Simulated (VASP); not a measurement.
Collinear spin orders of MnSi (B20), each at the geometry relaxed in the ferromagnetic state (one order's cell is shown).

Input:

```
MnSi
1.0
    4.47885     0.00000     0.00000
    0.00000     4.47885     0.00000
    0.00000     0.00000     4.47885
Mn Si
4 4
Direct
  0.86330   0.63670   0.36330
  0.36330   0.86330   0.63670
  0.13670   0.13670   0.13670
  0.63670   0.36330   0.86330
  0.15417   0.34583   0.65417
  0.65417   0.15417   0.34583
  0.84583   0.84583   0.84583
  0.34583   0.65417   0.15417
```
Starting moments (μB, in the order of the record's atoms Mn Mn Mn Mn Si Si Si Si): 1.1 1.1 1.1 1.1 0.0 0.0 0.0 0.0.

Computed with r2SCAN meta-GGA, VASP's PBE PAW potentials (set 64) (plane waves; VASP). Run with 400 eV cut-off, 8×8×8 Γ-centred mesh, Gaussian smearing of 0.050 eV, potentials Mn_pv Si.

Question: Which of these orders lies lowest, and by how much: ferromagnetic; moments of sites 2,3 reversed; moments of sites 2,4 reversed?

Answer: The order «ferromagnetic» lies lowest, by 57.7 meV/atom.
```csv
order,energy over the lowest (meV/atom),largest site moment (μB)
ferromagnetic,0.0,1.13
"moments of sites 2,3 reversed",57.7,1.48
"moments of sites 2,4 reversed",57.7,1.48
```

The compound is MnSi in the B20 structure. It was relaxed first, which changed the volume by -5 %.
